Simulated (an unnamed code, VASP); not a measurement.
# GeRu2C: VASP beside the unnamed code, part 2 of 3

Wanted: the spread between two codes on one cell, functional and k mesh. The cell is invented: As first built, before any earlier steps moved the atoms (in the runner's words): it takes the ZrC structure with some of its atoms replaced by other elements, volume scaled by an estimate. It may not be a known or stable phase. The cell is taken from a series of runs on this material, whose earlier steps may have relaxed, scaled, displaced or heated it; both programs get it as it stands.

VASP 6.6.1 and the unnamed code.

So far. Step 2 (unnamed code: electric field gradients, LDA): The run ends at a pressure of -0.96 GPa, with forces up to 0.038 eV/Å.

## (3) VASP: electric field gradients, LDA

Level of this step: LDA; plane waves and PAW (Ru_pv, Ge_d, C); invented cell (VASP).

The same cell, functional (in two slightly different forms), mesh and smearing now go to VASP, with its own data sets and cutoff.

Lines of VASP's logs that name or quote its potential files are left out.

File INCAR:

```
SYSTEM = GeRu2C
PREC = Accurate
ENCUT = 520
EDIFF = 1E-06
NELM = 100
ISMEAR = 0
SIGMA = 0.05
LREAL = .FALSE.
ALGO = Normal
GGA = PW92
NBANDS = 29
LASPH = .TRUE.
LORBIT = 11
LWAVE = .FALSE.
LCHARG = .FALSE.
KPAR = 2
ISIF = 2
LEFG = .TRUE.
```

File POSCAR:

```
GeRu2C
1.0
    1.4601751065      0.8430326957      6.3939829417
   -1.4601751065      0.8430326957      6.3939829417
    0.0000000000     -1.6860653913      6.3939829417
Ru Ge C
2 1 1
Direct
    0.7701896776      0.7701896776      0.7701896776
    0.2298103224      0.2298103224      0.2298103224
    0.0000000000      0.0000000000      0.0000000000
    0.5000000000      0.5000000000      0.5000000000
```

File KPOINTS:

```
Automatic mesh
0
Gamma
8 8 8
0 0 0
```

The projector-augmented-wave data sets are Ru_pv, Ge_d and C (LDA family, release 64).

Run with:

```sh
mpirun -np 2 vasp_std
```

Numbers of over 12 decimals in the logs are rounded to 6 here.

The program printed:

```text
[banner, memory and clock lines left out]
running    2 mpi-ranks, on    1 nodes
 distrk:  each k-point on    1 cores,    2 groups
 distr:  one band on    1 cores,    1 groups

 POSCAR found type information on POSCAR RuGeC
 POSCAR found :  3 types and       4 ions
|                                                                             |
|               ----> ADVICE to this user running VASP <----                  |
|                                                                             |
|     You enforced a specific xc type in the INCAR file but a different       |
|     [... a line on the potential file left out ...]
|     I HOPE YOU KNOW WHAT YOU ARE DOING!                                     |
|                                                                             |

 LDA part: xc-table for (Slater(with rela. corr.)+PW92), standard interpolation
 POSCAR, INCAR and KPOINTS ok, starting setup
 FFT: planning ... GRIDC
 FFT: planning ... GRID_SOFT
 FFT: planning ... GRID
 WAVECAR not read
 entering main loop
       N       E                     dE             d eps       ncg     rms          rms(c)
DAV:   1     0.481401668323E+03    0.48140E+03   -0.25520E+04  4832   0.344E+03
DAV:   2     0.733643182751E+01   -0.47407E+03   -0.45747E+03  3838   0.775E+02
DAV:   3    -0.369734917006E+02   -0.44310E+02   -0.42377E+02  4148   0.157E+02
DAV:   4    -0.387678652766E+02   -0.17944E+01   -0.17801E+01  4351   0.332E+01
DAV:   5    -0.388240941089E+02   -0.56229E-01   -0.56199E-01  4703   0.584E+00    0.308E+01
DAV:   6    -0.366412038995E+02    0.21829E+01   -0.16677E+01  4515   0.286E+01    0.816E+00
DAV:   7    -0.361178440250E+02    0.52336E+00   -0.44195E+00  4188   0.172E+01    0.894E+00
DAV:   8    -0.360216655763E+02    0.96178E-01   -0.58598E-01  4184   0.528E+00    0.203E+00
DAV:   9    -0.360011908675E+02    0.20475E-01   -0.43584E-02  4316   0.181E+00    0.245E-01
DAV:  10    -0.360013093098E+02   -0.11844E-03   -0.10092E-02  4267   0.647E-01    0.175E-01
DAV:  11    -0.360013015486E+02    0.77611E-05   -0.80537E-04  5000   0.343E-01    0.833E-02
DAV:  12    -0.360012673006E+02    0.34248E-04   -0.12027E-04  4858   0.123E-01    0.171E-02
DAV:  13    -0.360012672730E+02    0.27625E-07   -0.17525E-05  4482   0.382E-02    0.647E-03
DAV:  14    -0.360012670361E+02    0.23681E-06   -0.14168E-06  2788   0.823E-03
ion   1
     0.0000000    -0.0000000     0.0000012    -1.0495522    -0.0000000    -0.0000985
     0.0000541    -0.0000000     0.0000012    -1.0495522    -0.0000000    -0.0000985
     0.0000746    -0.0000000     0.0000012    -1.0495522    -0.0000000    -0.0000985
     0.0001027    -0.0000000     0.0000012    -1.0495521    -0.0000000    -0.0000985
     0.0001414    -0.0000000     0.0000012    -1.0495520    -0.0000000    -0.0000985

     0.0000000    -0.0000000     0.0000111     3.5313355    -0.0000000    -0.0045621
     0.0000541    -0.0000000     0.0000111     3.5326146    -0.0000000    -0.0045616
     0.0000746    -0.0000000     0.0000111     3.5334993    -0.0000000    -0.0045614
     0.0001027    -0.0000000     0.0000111     3.5350342    -0.0000000    -0.0045610
     0.0001414    -0.0000000     0.0000111     3.5376767    -0.0000000    -0.0045603

ion   2
     0.0000000     0.0000000     0.0000012    -1.0495522     0.0000000    -0.0000985
     0.0000541     0.0000000     0.0000012    -1.0495522     0.0000000    -0.0000985
     0.0000746     0.0000000     0.0000012    -1.0495522     0.0000000    -0.0000985
     0.0001027     0.0000000     0.0000012    -1.0495521     0.0000000    -0.0000985
     0.0001414     0.0000000     0.0000012    -1.0495520     0.0000000    -0.0000985

     0.0000000     0.0000000     0.0000111     3.5313355     0.0000000    -0.0045621
     0.0000541     0.0000000     0.0000111     3.5326146     0.0000000    -0.0045616
     0.0000746     0.0000000     0.0000111     3.5334993     0.0000000    -0.0045614
     0.0001027     0.0000000     0.0000111     3.5350342     0.0000000    -0.0045610
     0.0001414     0.0000000     0.0000111     3.5376767     0.0000000    -0.0045603

ion   3
     0.0000000     0.0000000    -0.0000000     0.5306735    -0.0000000    -0.0000753
     0.0000487     0.0000000    -0.0000000     0.5306735    -0.0000000    -0.0000753
     0.0000636     0.0000000    -0.0000000     0.5306736    -0.0000000    -0.0000753
     0.0000831     0.0000000    -0.0000000     0.5306736    -0.0000000    -0.0000753
     0.0001085     0.0000000    -0.0000000     0.5306737    -0.0000000    -0.0000753

     0.0000000     0.0000000    -0.0000001   132.7313422     0.0000000    -0.0013551
     0.0000487     0.0000000    -0.0000001   132.7266474     0.0000000    -0.0013551
     0.0000636     0.0000000    -0.0000001   132.7244586     0.0000000    -0.0013551
     0.0000831     0.0000000    -0.0000001   132.7211627     0.0000000    -0.0013551
     0.0001085     0.0000000    -0.0000001   132.7162269     0.0000000    -0.0013551

ion   4
     0.0000000    -0.0000000     0.0000000    -0.0467492    -0.0000000    -0.0000264
     0.0000266    -0.0000000     0.0000000    -0.0467492    -0.0000000    -0.0000264
     0.0000367    -0.0000000     0.0000000    -0.0467492    -0.0000000    -0.0000264
     0.0000505    -0.0000000     0.0000000    -0.0467492    -0.0000000    -0.0000264
     0.0000695    -0.0000000     0.0000000    -0.0467492    -0.0000000    -0.0000264

     0.0000000    -0.0000000     0.0000000    -0.1210577    -0.0000000    -0.0000432
     0.0000266    -0.0000000     0.0000000    -0.1210577    -0.0000000    -0.0000432
     0.0000367    -0.0000000     0.0000000    -0.1210577    -0.0000000    -0.0000432
     0.0000505    -0.0000000     0.0000000    -0.1210576    -0.0000000    -0.0000432
     0.0000695    -0.0000000     0.0000000    -0.1210576    -0.0000000    -0.0000432

   1 F= -.36001267E+02 E0= -.35999138E+02  d E =-.425800E-02
```

From OUTCAR (step 3):

```text
ion  position               nearest neighbor table
   1  0.770  0.770  0.770-   4 2.08   4 2.08   4 2.08   3 2.61   3 2.61   3 2.61   2 2.95   2 2.95
                             2 2.95
   2  0.230  0.230  0.230-   4 2.08   4 2.08   4 2.08   3 2.61   3 2.61   3 2.61   1 2.95   1 2.95
                             1 2.95
   3  0.000  0.000  0.000-   1 2.61   1 2.61   2 2.61   2 2.61   1 2.61   2 2.61
   4  0.500  0.500  0.500-   2 2.08   2 2.08   1 2.08   1 2.08   2 2.08   1 2.08

  LATTYP: Found a trigonal (rhomboedric) cell.
 ALAT       =     6.6125511965
 COS(alpha) =     0.9024781494

 Subroutine GETGRP returns: Found 12 space group operations
 (whereof 12 operations were pure point group operations)

The static configuration has the point symmetry D_3d.

 Found     65 irreducible k-points:

   k-points           NKPTS =     65   k-points in BZ     NKDIM =     65   number of bands    NBANDS=     29

   dimension x,y,z NGX =    50 NGY =   50 NGZ =   50
   dimension x,y,z NGXF=   100 NGYF=  100 NGZF=  100

   ENCUT  =  520.0 eV  38.22 Ry    6.18 a.u.  12.29 12.29 12.29*2*pi/ulx,y,z

   NELECT =      46.0000    total number of electrons

 k-points in reciprocal lattice and weights: Automatic mesh
   0.00000000  0.00000000  0.00000000       0.002
   0.12500000  0.00000000 -0.00000000       0.012
   0.25000000  0.00000000 -0.00000000       0.012
   0.37500000 -0.00000000 -0.00000000       0.012
   0.50000000  0.00000000 -0.00000000       0.006
   0.12500000  0.12500000 -0.00000000       0.012
   0.25000000  0.12500000 -0.00000000       0.023
   0.37500000  0.12500000 -0.00000000       0.023
   0.50000000  0.12500000 -0.00000000       0.023
[...]
-0.37500000  0.50000000  0.37500000       0.012
   0.50000000  0.50000000  0.50000000       0.002

 average (electrostatic) potential at core
       1 -68.4799       2 -68.4799       3 -68.5914       4 -48.6769

 E-fermi :  11.6843

 k-point     1 :       0.0000    0.0000    0.0000
  band No.  band energies     occupation
    ...
     20       8.9425      2.00000
     21       9.9438      2.00000
     22       9.9438      2.00000
     23      10.8039      2.00000
     24      10.8039      2.00000
     25      13.0889      0.00000
     26      15.5101      0.00000
     27      15.5101      0.00000
     28      17.0118      0.00000
     29      20.6221      0.00000

 k-point     2 :       0.1250    0.0000   -0.0000
  band No.  band energies     occupation
    ...
     20       9.2404      2.00000
     21       9.7917      2.00000
     22       9.8894      2.00000
     23      10.8703      2.00000
     24      10.9036      2.00000
     25      13.7188      0.00000
     26      15.3413      0.00000
     27      15.6999      0.00000
     28      17.6005      0.00000
     29      18.0800      0.00000

 k-point     3 :       0.2500    0.0000   -0.0000
  band No.  band energies     occupation
    ...
     20       9.6620      2.00000
     21       9.8321      2.00000
     22      10.3195      2.00000
     23      10.9655      2.00000
     24      10.9765      2.00000
     25      13.9462      0.00000
     26      14.6065      0.00000
     27      15.9283      0.00000
     28      16.0886      0.00000
     29      18.1828      0.00000

  Total       -0.0713589     -0.0713589     -0.1329073      0.0000000     -0.0000000      0.0000000
  in kB       -2.4209533     -2.4209544     -4.5090736      0.0000000     -0.0000000      0.0000000
  external PRESSURE =      -3.1169938 kB  Pullay stress =       0.0000000 kB

  energy-cutoff  :      520.00
  volume of cell :       47.23
      direct lattice vectors                 reciprocal lattice vectors
     1.460175106  0.843032696  6.393982942     0.342424684  0.197698936  0.052132346
    -1.460175106  0.843032696  6.393982942    -0.342424684  0.197698936  0.052132346
     0.000000000 -1.686065391  6.393982942     0.000000000 -0.395397871  0.052132346

 POSITION                                       TOTAL-FORCE (eV/Angst)
 -----------------------------------------------------------------------------------
      0.00000      0.00000     14.77374        -0.000000      0.000000      0.019575
      0.00000      0.00000      4.40821        -0.000000     -0.000000     -0.019575
      0.00000      0.00000      0.00000        -0.000000      0.000000     -0.000000
      0.00000      0.00000      9.59097         0.000000      0.000000     -0.000000
 -----------------------------------------------------------------------------------
    total drift:                                0.000000      0.000000     -0.000000

  FREE ENERGIE OF THE ION-ELECTRON SYSTEM (eV)
  ---------------------------------------------------
  free  energy   TOTEN  =       -36.0012670361 eV

  energy  without entropy=      -35.9970090381  energy(sigma->0) =      -35.99913804

 Electric field gradients after diagonalization (V/A^2)
 (convention: |V_zz| > |V_xx| > |V_yy|)
----------------------------------------------------------------------
 ion       V_xx      V_yy      V_zz     asymmetry (V_yy - V_xx)/ V_zz
----------------------------------------------------------------------
   1       1.966     1.956    -3.922       0.003
   2       1.966     1.956    -3.922       0.003
   3      82.812    82.809  -165.622       0.000
   4       0.154     0.154    -0.308       0.000
----------------------------------------------------------------------

 total charge
# of ion       s       p       d       tot
------------------------------------------
    1        0.321   6.310   6.197  12.829
    2        0.321   6.310   6.197  12.829
    3        1.157   1.180  10.107  12.444
    4        0.867   1.500   0.000   2.367
--------------------------------------------------
tot          2.666  15.300  22.502  40.469

[... 3 further parts left out ...]
```

The run ends at a pressure of -0.31 GPa, with forces up to 0.020 eV/Å.

## (4) Comparison

Known differences besides the potentials themselves: the data sets hold 50 valence electrons in the unnamed code (default PAW (the set named soft_2) files) and 46 in VASP; the cutoff is 420 eV in the unnamed code and 520 eV in VASP; the unnamed code adds the response of the frozen cores to the gradients, VASP leaves it out; VASP's log shows a relativistic correction to its local exchange, the unnamed code's none. Total energies have different zeros and are not compared.

Compared:

| quantity | unnamed code | VASP | difference |
| --- | --- | --- | --- |
| pressure (GPa) | -0.96 | -0.31 | -0.65 |
| pressure without the unnamed code's Pulay correction (GPa) | -1.13 | -0.31 | -0.82 |
| Vzz at Ru1 (V/Å²) | -1.3 | -3.9 | +2.6 |
| Vzz at Ru2 (V/Å²) | -1.3 | -3.9 | +2.6 |
| Vzz at Ge3 (V/Å²) | -169.7 | -165.6 | -4.1 |

At this near-relaxed geometry the largest component of a force difference is 19 meV/Å. The unnamed code's pressure holds a Pulay correction of 0.17 GPa; VASP's holds none.

## (5) Other set-ups

Further runs change the set-up of one program: the unnamed code's method, potentials or start, or VASP's data sets, cutoff or form of LDA. The table gives the unnamed code less VASP for each quantity, since a change that brings one quantity closer may part another.

| run | r.m.s. force difference (meV/Å) | pressure (GPa) | Vzz at Ru1 (V/Å²) | Vzz at Ru2 (V/Å²) | Vzz at Ge3 (V/Å²) | pressure without the unnamed code's Pulay correction (GPa) |
| --- | --- | --- | --- | --- | --- | --- |
| as above | 7.6 | -0.65 | 2.6 | 2.6 | -4.1 | -0.82 |
| VASP with the data sets Ru_sv_GW, Ge_d_GW and C_GW, a cutoff of 670 eV and GGA = CA, the Perdew-Zunger form of LDA | 5.7 | -0.91 | 3.9 | 3.9 | -8.2 | -1.1 |
| VASP with the data sets Ru_pv, Ge_h and C_h, a cutoff of 1190 eV and GGA = CA, the Perdew-Zunger form of LDA | 9.0 | -1.1 | 2.6 | 2.6 | -4.5 | -1.3 |

## (6) VASP: single point, LDA

A single point gives forces, pressure and levels at one fixed geometry, so differences don't come from the geometry; what else differs is listed under the comparison. The cell compared in this pair holds 45.34 Å³, against 47.23 Å³ for the pair before.

Changes to INCAR since step 3:

```diff
@@ -17,2 +17 @@
 ISIF = 2
-LEFG = .TRUE.
```

File POSCAR:

```
GeRu2C
1.0
    1.4404405913      0.8316389653      6.3075671736
   -1.4404405913      0.8316389653      6.3075671736
    0.0000000000     -1.6632779305      6.3075671736
Ru Ge C
2 1 1
Direct
    0.7701896776      0.7701896776      0.7701896776
    0.2298103224      0.2298103224      0.2298103224
    0.0000000000      0.0000000000      0.0000000000
    0.5000000000      0.5000000000      0.5000000000
```

KPOINTS is that of step 3.

Run with:

```sh
mpirun -np 2 vasp_std
```

The program printed:

```text
[banner, memory and clock lines left out]
running    2 mpi-ranks, on    1 nodes
[...]
[... a notice as in an earlier step ...]

 LDA part: xc-table for (Slater(with rela. corr.)+PW92), standard interpolation
 POSCAR, INCAR and KPOINTS ok, starting setup
[...]
entering main loop
       N       E                     dE             d eps       ncg     rms          rms(c)
DAV:   1     0.488829556160E+03    0.48883E+03   -0.25550E+04  4715   0.345E+03
DAV:   2     0.844508142431E+01   -0.48038E+03   -0.46426E+03  3873   0.763E+02
DAV:   3    -0.369010343992E+02   -0.45346E+02   -0.43381E+02  4160   0.160E+02
DAV:   4    -0.387593675078E+02   -0.18583E+01   -0.18414E+01  4313   0.337E+01
[...]
DAV:  12    -0.359298376748E+02    0.30025E-04   -0.12575E-04  4872   0.129E-01    0.181E-02
DAV:  13    -0.359298374460E+02    0.22880E-06   -0.16186E-05  4401   0.366E-02    0.633E-03
DAV:  14    -0.359298373172E+02    0.12882E-06   -0.13553E-06  2800   0.879E-03
   1 F= -.35929837E+02 E0= -.35927784E+02  d E =-.410668E-02
```

[end of part 2 of 3]

[Lines on the potential files, build, host, timing and source positions are cut from VASP's logs without a mark.]

[Logs are printed without paths, hosts, clocks, repeated set-up lines and the standing remarks that a program may print on its own settings, such as how far it seeks lower states.]

[Hosts, paths, dates, database ids (printed as entryN), source tags and the programs' standing remarks are cut or masked in the printed files.]
